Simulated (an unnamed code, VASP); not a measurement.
**Cross-check of MoSeS between VASP and the unnamed code**

One calculation is typed for both programs; each brings its own data sets. How far apart do they land? Of the first pair: The structure shown is the end of the unnamed-code relaxation below.

Main program and level: unnamed code; plane waves, with VASP 6.6.1 beside it; PBEsol.

## 1. Set-up

The cell holds 3 atoms: 1 Mo, 1 S and 1 Se. Cell: a = 3.203 Å, b = 3.203 Å, c = 30.400 Å, α = 90.0°, β = 90.0°, γ = 120.0°. Vacuum lies along c.

## 2. The unnamed code: relaxation, PBEsol

The unnamed code runs on its PAW soft_1 files.

This run makes the geometry at which the two programs are then compared.

The input, input.yaml:

```yaml
crystal:
  lattice:
    - [3.2029693327, 0.0, 0.0]
    - [-1.6014846663, 2.7738528096, 0.0]
    - [0.0, 0.0, 30.4]
  atoms:
    - { symbol: Mo, position: [0.3333333333, 0.6666666667, 0.3297463016] }
    - { symbol: S, position: [0.6666666667, 0.3333333333, 0.3798918377] }
    - { symbol: Se, position: [0.6666666667, 0.3333333333, 0.2739144923] }
  periodic: [true, true, false]
kpoints:
  mp_grid: { grid: [12, 12, 1] }
hamiltonian:
  xc: pbesol
  pseudopotentials: { kind: paw, paw: { folder: soft_1 }, xc_functional: pbe }
scf:
  occupations: { method: gaussian, width: 0.02 }
output:
  forces: true
  stress: true
  eigenvalues: true
  write_density: true
  write_potential: true
  elf: true
  volumetric_format: npy
relax:
  adjacent_minimum: "off"
  f_tol: 0.005
  max_steps: 80
  cell: { stress_2d_tol: 0.02 }
```

On the command line:

```console
dft run input.yaml --threads 4 --pin off --max-ram 16384MiB --backend cpu --events-out ev --progress --plain --runs-dir out
```

Numbers of over 12 decimals in the logs are rounded to 6 here.

The program printed:

```text
Engine: dft, aarch64-unknown-linux-gnu
Pseudopotentials: kind: paw
Pseudopotential: Mo, paw, valence charge 14, recommended cutoff 420 eV (normal), soft_1/Mo.paw
Pseudopotential: S, paw, valence charge 6, recommended cutoff 420 eV (normal), soft_1/S.paw
Pseudopotential: Se, paw, valence charge 16, recommended cutoff 420 eV (normal), soft_1/Se.paw
Functional definition: PBEsol
  exchange = pbesol_x
  correlation = pbesol_c
Crystal: 3 atoms, lattice volume = 270.091 Å³
Basis set: ecut = 420 eV, 5333 PW (Γ), exchange–correlation on 48×48×432 points (8 copies of the dense FFT grid, shifted against one another)
Bands: 22, of which v1, the nominal top of the filled ones, is band 18 counted from 1 (17 counted from 0)
Symmetry: 6 space group operations
Space group: P3m1 (ITA 156), of the structure as read, at distance tolerance 6.5e-5 Å
k-points: 19 of 144 (time reversal used)
Non-local potential: Mo, projectors of the file, l = 0: 3, l = 1: 2, l = 2: 2, l = 3: 1
Non-local potential: S, projectors of the file, l = 0: 2, l = 1: 2, l = 2: 1
Non-local potential: Se, projectors of the file, l = 0: 2, l = 1: 2, l = 2: 3, l = 3: 1
PAW form: soft (Blöchl's): semilocal exchange-correlation on the pseudo side does not see the compensation charge
PAW frozen core: Mo, regenerated for the run's functional, and the local potential with it (the file was generated under x = pbe(κ = 0.804, μ = 0.219515), c = pbe(β = 0.066725))
PAW frozen core: S, regenerated for the run's functional, and the local potential with it (the file was generated under x = pbe(κ = 0.804, μ = 0.219515), c = pbe(β = 0.066725))
PAW frozen core: Se, regenerated for the run's functional, and the local potential with it (the file was generated under x = pbe(κ = 0.804, μ = 0.219515), c = pbe(β = 0.066725))
PAW one-centre angular grid: Mo, 590 points (default); XC on 64 Gauss nodes
PAW one-centre angular grid: S, 110 points (default); XC on 64 Gauss nodes
PAW one-centre angular grid: Se, 590 points (default); XC on 64 Gauss nodes
Initial density: superposition of atomic densities (neutral atoms: chi_scale 0, normalization atom)
Initial wavefunctions: pseudopotential atomic-orbital guess
Functional: x = pbesol(κ = 0.804, μ = 0.123457), c = pbesol(β = 0.046)
SCF iter   1: F=—  HF=-11210.342572 eV  |F-HF|=—  |Δ(HF+E_count)|=         —  Δρ=3.57e-2  dr2=5.11e0  ethr=3.10e-3  ⟨swp⟩=18.0  Hψ=3851  notcnv=0
preconditioner: auto → Resta (q_TF=auto, 1.950 Å⁻¹)  ε∞=2.2  [insulator: Δε(μ)=1.737 eV  Ē_g=8.741 eV  σ=0.020 eV  W_gap=1.00  n_scr=18 (ndim 8)  ℏωp=9.6 eV  f_vac=0.763  D(μ)=0.00/eV (n_scr^D=0)  ε∞_Penn≈2.2  vacuum switching on, ρ_ref=5.5e-3 e/Å³]
SCF iter   2: F=—  HF=-11209.819517 eV  |F-HF|=—  |Δ(HF+E_count)|=   5.23e-1  Δρ=2.53e-2  dr2=5.59e0  ethr=3.10e-3  ⟨swp⟩=4.8  Hψ=1342  notcnv=0
SCF iter   3: F=—  HF=-11209.149367 eV  |F-HF|=—  |Δ(HF+E_count)|=   6.70e-1  Δρ=1.04e-2  dr2=3.00e-1  ethr=3.10e-3  ⟨swp⟩=4.6  Hψ=1062  notcnv=0
SCF iter   4: F=—  HF=-11209.085700 eV  |F-HF|=—  |Δ(HF+E_count)|=   6.37e-2  Δρ=2.73e-3  dr2=1.58e-2  ethr=8.34e-4  ⟨swp⟩=3.1  Hψ=845  notcnv=0
SCF iter   5: F=—  HF=-11209.088563 eV  |F-HF|=—  |Δ(HF+E_count)|=   2.86e-3  Δρ=1.34e-3  dr2=4.61e-2  ethr=4.38e-5  ⟨swp⟩=4.5  Hψ=1043  notcnv=0
SCF iter   6: F=—  HF=-11209.084817 eV  |F-HF|=—  |Δ(HF+E_count)|=   3.75e-3  Δρ=3.10e-4  dr2=3.12e-4  ethr=4.38e-5  ⟨swp⟩=3.5  Hψ=681  notcnv=0
SCF iter   7: F=—  HF=-11209.084981 eV  |F-HF|=—  |Δ(HF+E_count)|=   1.63e-4  Δρ=1.21e-4  dr2=5.43e-5  ethr=8.66e-7  ⟨swp⟩=3.6  Hψ=934  notcnv=0
SCF iter   8: F=—  HF=-11209.084998 eV  |F-HF|=—  |Δ(HF+E_count)|=   1.79e-5  Δρ=3.06e-5  dr2=5.95e-6  ethr=1.51e-7  ⟨swp⟩=3.5  Hψ=810  notcnv=0
SCF iter   9: F=—  HF=-11209.085000 eV  |F-HF|=—  |Δ(HF+E_count)|=   1.26e-6  Δρ=7.88e-6  dr2=3.49e-7  ethr=1.65e-8  ⟨swp⟩=3.4  Hψ=778  notcnv=0
iter 10 did not close the SCF: its close was put off until two iterations running show no level that it waits for move by more than its bar (scf_convergence_deferred on its scf_iter line)
SCF iter  10: F=-11209.085000 eV  HF=-11209.085000 eV  |F-HF|=2.33e-8  |Δ(HF+E_count)|=   1.82e-7  Δρ=2.05e-6  dr2=8.90e-9  ethr=2.78e-10  ⟨swp⟩=19.7  Hψ=4595  notcnv=0
SCF iter  11: F=-11209.085000 eV  HF=-11209.085000 eV  |F-HF|=3.95e-10  |Δ(HF+E_count)|=   2.35e-8  Δρ=4.88e-7  dr2=1.97e-9  ethr=2.47e-11  ⟨swp⟩=10.4  Hψ=3312  notcnv=0
SCF 1 converged in 11 iterations: F = -11209.085000 eV  dr2 = 1.97e-9
  greatest PAW one-centre occupation: 1.000 electrons in one spin orbital (limit 2), on the Se atom at site 2 (counted from 0), in its partial waves of l = 2
relax step   1: F+E_penalty+E_count = -11209.08499986 eV  Δ(F+E_penalty+E_count) = +0.000e0 eV  max|allowed force component| = 2.505e-3 eV/Å  Δτ_max = 0.0000 Å  P = +0.010 N/m  Ω = 270.091 Å³  fix = [c, alpha, beta]  reactions: c +0.000 N/m  (11 SCF iters, dr2 threshold 1.00e-7 eV, accepted)
Initial density: handed on by an earlier stage of this run
Initial wavefunctions: pseudopotential atomic-orbital guess (no wavefunctions were taken with the density)
iter 1 solved again at ethr=2.46e-7 eV; its pass at ethr=3.10e-3 eV (dr2=8.86e-5 eV) is discarded
SCF iter   1: F=—  HF=-11209.085003 eV  |F-HF|=—  |Δ(HF+E_count)|=         —  Δρ=1.22e-6  dr2=5.28e-9  ethr=2.46e-7  ⟨swp⟩=6.6  Hψ=5758  notcnv=0
eigensolver tolerance schedule: the retry pair's looser diagonalisation over-reported the residual by 16783.03 of it (diagonalisation noise at an unbounded share of the residual, at the tolerance the schedule requests for it); recorded, not acted on — ethr = c·dr2/N_el stays at c = 1.0e-1
preconditioner: auto → Resta (q_TF=auto, 1.950 Å⁻¹)  ε∞=2.4  [insulator: Δε(μ)=1.702 eV  Ē_g=8.016 eV  σ=0.020 eV  W_gap=1.00  n_scr=18 (ndim 8)  ℏωp=9.6 eV  f_vac=0.769  D(μ)=0.00/eV (n_scr^D=0)  ε∞_Penn≈2.4  vacuum switching on, ρ_ref=4.7e-3 e/Å³]
SCF iter   2: F=—  HF=-11209.085000 eV  |F-HF|=—  |Δ(HF+E_count)|=   3.01e-6  Δρ=8.51e-7  dr2=9.78e-9  ethr=1.47e-11  ⟨swp⟩=6.7  Hψ=1661  notcnv=0
SCF iter   3: F=—  HF=-11209.085000 eV  |F-HF|=—  |Δ(HF+E_count)|=  8.62e-10  Δρ=5.41e-7  dr2=1.75e-9  ethr=1.47e-11  ⟨swp⟩=2.4  Hψ=529  notcnv=0
SCF iter   4: F=—  HF=-11209.085000 eV  |F-HF|=—  |Δ(HF+E_count)|=  1.82e-11  Δρ=3.58e-7  dr2=9.57e-10  ethr=4.85e-12  ⟨swp⟩=2.9  Hψ=630  notcnv=0
SCF iter   5: F=—  HF=-11209.085000 eV  |F-HF|=—  |Δ(HF+E_count)|=  7.13e-10  Δρ=2.18e-7  dr2=4.37e-10  ethr=2.66e-12  ⟨swp⟩=3.4  Hψ=759  notcnv=0
SCF iter   6: F=—  HF=-11209.085000 eV  |F-HF|=—  |Δ(HF+E_count)|=  1.78e-10  Δρ=7.80e-8  dr2=4.42e-11  ethr=1.21e-12  ⟨swp⟩=2.4  Hψ=569  notcnv=0
SCF iter   7: F=-11209.085000 eV  HF=-11209.085000 eV  |F-HF|=5.46e-11  |Δ(HF+E_count)|=  3.53e-10  Δρ=1.54e-8  dr2=1.13e-12  ethr=1.00e-12  ⟨swp⟩=11.2  Hψ=3120  notcnv=0
SCF 2 converged in 7 iterations: F = -11209.085000 eV  dr2 = 1.13e-12
relax step   2: F+E_penalty+E_count = -11209.08499987 eV  Δ(F+E_penalty+E_count) = -1.775e-9 eV  max|allowed force component| = 2.504e-3 eV/Å  Δτ_max = 0.0000 Å  P = +0.010 N/m  Ω = 270.091 Å³  fix = [c, alpha, beta]  reactions: c +0.000 N/m  stress off target by 9.97e-3 N/m on what of the cell is left free  SCF on the basis re-selected at this cell (its energy is not comparable with the rows above)  (7 SCF iters)
basis re-selected at this cell: Δ(F+E_penalty+E_count) = -1.775e-9 eV, ΔP = +0.000 N/m vs the last step (what re-selecting the basis moved, of the pressure what is left beyond the Pulay correction that the steps carried, after the strain that the cell walked since its last selection, with what the two solves' SCF thresholds leave and, on support functions, any second-order correction that the steps lacked; it is no m [...]
WARN: The output density's exchange-correlation potential varies sharply where the density is thin. Do not read a vacuum level from v_tot or v_xc, or from such a field of the output density. On a cell that repeats whose density bears no net charge and no dipole along the vacuum's axis use v_es (v_loc + v_h of the components); under efield.dipole_correction with no amplitude use v_es + v_field, which holds any externa [...]
SCF converged after 7 iterations
Free energy (F): -11209.085000 eV
Harris-Foulkes:  -11209.085000 eV  (|F-HF|=5.46e-11)
Internal energy: -11209.085000 eV  (E = F + TS)
E sigma→0 (E₀):  -11209.085000 eV
Fermi energy:    -4.831212 eV
--- Per-component energies (eV) ---
  E_band       = -1098.604637
  E_kinetic    = 640.089743
  E_local      = -84408.197519  (includes V_loc(G=0)·N_el)
  E_nonlocal   = -167.955882
  E_hartree    = 41794.987583
  E_xc         = -348.513522
  E_vxc        = -393.049028  (∫ρ·V_xc dr)
  E_paw        = -5832.741422  (= ΣΔE_a)
  E_vpaw       = -359.466625  (= ΣTr[D̂ρ^β])
  E_aug_tail   = -0.000322  (compensation charges beyond the density's cutoff)
  E_ewald      = 37111.966640
  E_core_change = 1.279701  (= ΣΔE_core)
  E_smearing   = -0.000000  (= −TS)
  E_closure    = -0.000000  (closes the sum)
  Σ components = -11209.085000   (vs F -11209.085000, Δ=0.00e0)
--- Forces (eV/Å), atoms counted from 1 ---
  atom   1  Mo     0.00000000    -0.00000000    -0.00103837
  atom   2  S      0.00000000     0.00000000     0.00250432
  atom   3  Se    -0.00000000     0.00000000    -0.00146635
  max |Σ_I F_I| component: 3.98e-7 eV/Å
--- 2D stress c σ (N/m, compression-positive) ---
        0.009973      -0.000000       0.000000
       -0.000000       0.009973       0.000000
        0.000000       0.000000       0.000000
  P = ½ c Tr σ = 0.0100 N/m
--- Band table (eV; the first three rows and the last of 19) ---
  k-point 0: bands = [... 14 lower, -7.6713, -6.8370, -6.8370, -5.7536, -2.7253, -2.7253, -2.3628, -2.3628]
  k-point 1: bands = [... 14 lower, -7.8792, -6.9794, -6.7582, -5.7783, -2.9213, -2.7838, -2.6284, -2.4365]
  k-point 2: bands = [... 14 lower, -7.9096, -7.2192, -6.8088, -5.9645, -3.4823, -3.0080, -2.8853, -2.1372]
  k-point 18: bands = [... 14 lower, -9.1594, -8.6500, -7.8155, -5.6821, -3.9803, -2.8375, -2.1950, -0.8101]
--- Relaxed structure (1 steps of the walk, 1 accepted, 1 SCFs on fresh bases) ---
  F+E_penalty+E_count = -11209.08499987 eV   max|allowed force component| = 2.504e-3 eV/Å   (the final SCF, on the basis selected at the relaxed cell)
  cell:  # Å, volume = 270.0908 Å³
    - [3.202969, -2.8867490458900593e-11, 0.0]
    - [-1.601485, 2.773853, 0.0]
    - [0.0, 0.0, 30.4]
  atoms:
    - { symbol: Mo, position: [0.333333, 0.666667, 0.329746] }
    - { symbol: S, position: [0.666667, 0.333333, 0.379892] }
    - { symbol: Se, position: [0.666667, 0.333333, 0.273914] }
```

Wall time 10 s (4 threads of Arm Neoverse V1, shared host); peak memory 0.6 GiB.

Reading the cycles: dr2 is the Hartree energy of the density residual (eV), the measure of convergence; HF is the Harris–Foulkes estimate of the energy, which meets the free energy F at convergence.

## 3. VASP: single point, PBEsol, relaxed cell, pair 1

The same cell, functional, mesh and smearing now go to VASP, with its own data sets.

Lines of VASP's logs that name or quote its potential files are left out.

The input, INCAR:

```
SYSTEM = MoSeS
PREC = Accurate
ENCUT = 400
EDIFF = 1E-06
NELM = 120
ISMEAR = 0
SIGMA = 0.02
LREAL = .FALSE.
ALGO = Normal
GGA = PS
NBANDS = 19
LASPH = .TRUE.
LORBIT = 11
LWAVE = .FALSE.
LCHARG = .FALSE.
ISIF = 2
LDIPOL = .TRUE.
IDIPOL = 3
DIPOL = 0.5 0.5 0.328
LVHAR = .TRUE.
GGA_COMPAT = .FALSE.
EFERMI = MIDGAP
NELMDL = -8
KPAR = 2
```

The input, POSCAR:

```
MoSeS
1.0
    3.2029693327      0.0000000000      0.0000000000
   -1.6014846663      2.7738528096      0.0000000000
    0.0000000000      0.0000000000     30.4000000000
Mo S Se
1 1 1
Direct
    0.3333333333      0.6666666667      0.3297463016
    0.6666666667      0.3333333333      0.3798918377
    0.6666666667      0.3333333333      0.2739144923
```

The input, KPOINTS:

```
Automatic mesh
0
Gamma
12 12 1
0 0 0
```

PAW data sets: Mo_sv, S and Se (PBE family, release 64).

On the command line:

```console
mpirun -np 2 vasp_std
```

The program printed:

```text
[banner, memory and clock lines left out]
running    2 mpi-ranks, on    1 nodes
 distrk:  each k-point on    1 cores,    2 groups
 distr:  one band on    1 cores,    1 groups

 POSCAR found type information on POSCAR MoS Se
 POSCAR found :  3 types and       3 ions
|                                                                             |
|               ----> ADVICE to this user running VASP <----                  |
|                                                                             |
|     You enforced a specific xc type in the INCAR file but a different       |
|     [... a line on the potential file left out ...]
|     I HOPE YOU KNOW WHAT YOU ARE DOING!                                     |
|                                                                             |

 LDA part: xc-table for (Slater+PW92), standard interpolation
 POSCAR, INCAR and KPOINTS ok, starting setup
 FFT: planning ... GRIDC
 FFT: planning ... GRID_SOFT
 FFT: planning ... GRID
 WAVECAR not read
 entering main loop
       N       E                     dE             d eps       ncg     rms          rms(c)
DAV:   1     0.131330646014E+03    0.13133E+03   -0.11730E+04  1026   0.835E+02
DAV:   2    -0.125331049472E+02   -0.14386E+03   -0.14082E+03  1032   0.195E+02
DAV:   3    -0.236318467017E+02   -0.11099E+02   -0.11049E+02  1006   0.510E+01
DAV:   4    -0.237649787482E+02   -0.13313E+00   -0.13257E+00   939   0.611E+00
DAV:   5    -0.237675146924E+02   -0.25359E-02   -0.25354E-02   949   0.825E-01
DAV:   6    -0.237675981678E+02   -0.83475E-04   -0.83474E-04   954   0.138E-01
DAV:   7    -0.237676019080E+02   -0.37402E-05   -0.37401E-05   968   0.263E-02
DAV:   8    -0.237676021061E+02   -0.19805E-06   -0.19783E-06   922   0.561E-03    0.225E+01
DAV:   9    -0.228412175162E+02    0.92638E+00   -0.86937E+00   785   0.186E+01    0.730E+00
DAV:  10    -0.227009657759E+02    0.14025E+00   -0.49739E+00   801   0.125E+01    0.561E+00
DAV:  11    -0.224861005713E+02    0.21487E+00   -0.12196E+00   780   0.653E+00    0.126E+00
DAV:  12    -0.224823877263E+02    0.37128E-02   -0.51860E-02   887   0.145E+00    0.674E-01
DAV:  13    -0.224798954064E+02    0.24923E-02   -0.10992E-02   864   0.750E-01    0.236E-01
DAV:  14    -0.224796870045E+02    0.20840E-03   -0.22559E-03   894   0.289E-01    0.721E-02
[...]
DAV:  20    -0.224802292872E+02   -0.74512E-04   -0.62485E-06   904   0.928E-03    0.290E-03
DAV:  21    -0.224802560724E+02   -0.26785E-04   -0.65900E-07   741   0.371E-03    0.176E-03
DAV:  22    -0.224802850077E+02   -0.28935E-04   -0.14896E-06   776   0.387E-03    0.163E-03
DAV:  23    -0.224802914941E+02   -0.64864E-05   -0.10133E-07   674   0.127E-03    0.947E-04
DAV:  24    -0.224803005047E+02   -0.90106E-05   -0.27258E-07   608   0.148E-03    0.474E-04
DAV:  25    -0.224803034056E+02   -0.29009E-05   -0.62682E-08   613   0.811E-04    0.183E-04
DAV:  26    -0.224803053982E+02   -0.19927E-05   -0.42732E-08   548   0.525E-04    0.194E-04
DAV:  27    -0.224803061386E+02   -0.74042E-06   -0.78321E-09   483   0.292E-04
   1 F= -.22480306E+02 E0= -.22480306E+02  d E =0.000000E+00
```

OUTCAR, selected parts (step 3):

```text
ion  position               nearest neighbor table
   1  0.333  0.667  0.330-   2 2.40   2 2.40   2 2.40   3 2.51   3 2.51   3 2.51
   2  0.667  0.333  0.380-   1 2.40   1 2.40   1 2.40
   3  0.667  0.333  0.274-   1 2.51   1 2.51   1 2.51

  LATTYP: Found a hexagonal cell.
 ALAT       =     3.2029693327
 C/A-ratio  =     9.4911929657

 Subroutine GETGRP returns: Found  6 space group operations
 (whereof  6 operations were pure point group operations)

The static configuration has the point symmetry C_3v.

 Found     19 irreducible k-points:

   k-points           NKPTS =     19   k-points in BZ     NKDIM =     19   number of bands    NBANDS=     19

   dimension x,y,z NGX =    24 NGY =   24 NGZ =  200
   dimension x,y,z NGXF=    48 NGYF=   48 NGZF=  400

   ENCUT  =  400.0 eV  29.40 Ry    5.42 a.u.   5.22  5.22 49.57*2*pi/ulx,y,z

   NELECT =      26.0000    total number of electrons

 k-points in reciprocal lattice and weights: Automatic mesh
   0.00000000  0.00000000  0.00000000       0.007
   0.08333333 -0.00000000  0.00000000       0.042
   0.16666667 -0.00000000  0.00000000       0.042
   0.25000000 -0.00000000  0.00000000       0.042
   0.33333333  0.00000000  0.00000000       0.042
   0.41666667 -0.00000000  0.00000000       0.042
   0.50000000 -0.00000000  0.00000000       0.021
   0.08333333  0.08333333  0.00000000       0.042
   0.16666667  0.08333333  0.00000000       0.083
[...]
0.33333333  0.25000000  0.00000000       0.083
   0.33333333  0.33333333  0.00000000       0.014

 dipolmoment           0.000000      0.000000      0.034577 electrons x Angstroem

 average (electrostatic) potential at core
       1 -84.3595       2 -94.3376       3 -61.0346

 E-fermi :  -2.2930

 k-point     1 :       0.0000    0.0000    0.0000
  band No.  band energies     occupation
    ...
      9      -5.6075      2.00000
     10      -5.1339      2.00000
     11      -4.3009      2.00000
     12      -4.3009      2.00000
     13      -3.2223      2.00000
     14      -0.1890      0.00000
     15      -0.1890      0.00000
     16       0.1847      0.00000
     17       0.1847      0.00000
     18       1.7271      0.00000
    ...

 k-point     2 :       0.0833   -0.0000    0.0000
  band No.  band energies     occupation
    ...
      9      -5.5234      2.00000
     10      -5.3454      2.00000
     11      -4.4436      2.00000
     12      -4.2200      2.00000
     13      -3.2477      2.00000
     14      -0.3807      0.00000
     15      -0.2410      0.00000
     16      -0.0935      0.00000
     17       0.1127      0.00000
     18       1.9053      0.00000
    ...

 k-point     3 :       0.1667   -0.0000    0.0000
  band No.  band energies     occupation
    ...
      9      -5.8869      2.00000
     10      -5.3741      2.00000
     11      -4.6838      2.00000
     12      -4.2690      2.00000
     13      -3.4353      2.00000
     14      -0.9385      0.00000
     15      -0.4679      0.00000
     16      -0.3447      0.00000
     17       0.4065      0.00000
     18       2.3211      0.00000
    ...

  Total       -0.0297813     -0.0297813     -0.0132291     -0.0000000      0.0000000      0.0000000
  in kB       -0.1766624     -0.1766624     -0.0784750     -0.0000000      0.0000000      0.0000000
  external PRESSURE =      -0.1439333 kB  Pullay stress =       0.0000000 kB

  energy-cutoff  :      400.00
  volume of cell :      270.09
      direct lattice vectors                 reciprocal lattice vectors
     3.202969333  0.000000000  0.000000000     0.312210295  0.180254698  0.000000000
    -1.601484666  2.773852810  0.000000000     0.000000000  0.360509396  0.000000000
     0.000000000  0.000000000 30.400000000     0.000000000  0.000000000  0.032894737

 POSITION                                       TOTAL-FORCE (eV/Angst)
 -----------------------------------------------------------------------------------
     -0.00000      1.84924     10.02429         0.000000      0.000000      0.042533
      1.60148      0.92462     11.54871        -0.000000      0.000000      0.009230
      1.60148      0.92462      8.32700        -0.000000     -0.000000     -0.051762
 -----------------------------------------------------------------------------------
    total drift:                                0.000000     -0.000000      0.000489

  FREE ENERGIE OF THE ION-ELECTRON SYSTEM (eV)
  ---------------------------------------------------
  free  energy   TOTEN  =       -22.4803061386 eV

  energy  without entropy=      -22.4803061386  energy(sigma->0) =      -22.48030614

 vacuum level on the upper side and lower side of the slab         2.877         2.173

 total charge
# of ion       s       p       d       tot
------------------------------------------
    1        2.290   6.213   3.984  12.486
    2        1.355   2.325   0.000   3.679
    3        1.481   2.337   0.068   3.885
--------------------------------------------------
tot          5.125  10.874   4.051  20.051

[... 3 further parts left out ...]
```

The run ends at a pressure of -0.01 GPa, with forces up to 0.052 eV/Å.

(Continued in part 2 of 2.)

[Lines on the potential files, build, host, timing and source positions are cut from VASP's logs without a mark.]

[Logs are printed without paths, hosts, clocks, repeated set-up lines and the standing remarks that a program may print on its own settings, such as how far it seeks lower states.]

[Hosts, paths, dates, database ids (printed as entryN), source tags and the programs' standing remarks are cut or masked in the printed files.]

[VASP runs that did not converge can be left out without a line of their own.]
